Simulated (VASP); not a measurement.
```xyz
2
Lattice="0.0000 2.8671 2.9102 2.8671 0.0000 2.9102 2.8671 2.8671 0.0000" Properties=species:S:1:pos:R:3 pbc="T T T"
Zn     0.0000     0.0000     0.0000
Se     1.4336     1.4336     1.4551
```

Level of theory: PBE GGA, VASP's PBE PAW potentials (set 64) (plane waves; VASP 6.6.1). Settings: 480 eV cut-off, 8×8×8 Γ-centred mesh, Gaussian smearing of 0.050 eV, potentials Zn Se.

Predict the energy per atom (σ→0), band gap (on the k-mesh) with the smallest direct gap where there is one.

The band gap (on the k-mesh) comes out as 1.07 eV, the smallest direct gap (on the k-mesh) comes out as 1.07 eV and the energy per atom (σ→0) comes out as -3015 meV/atom.

Only differences to runs with the same potentials and settings are physical.

The compound is ZnSe in the zinc blende structure. This cell was strained or had an atom moved on purpose.
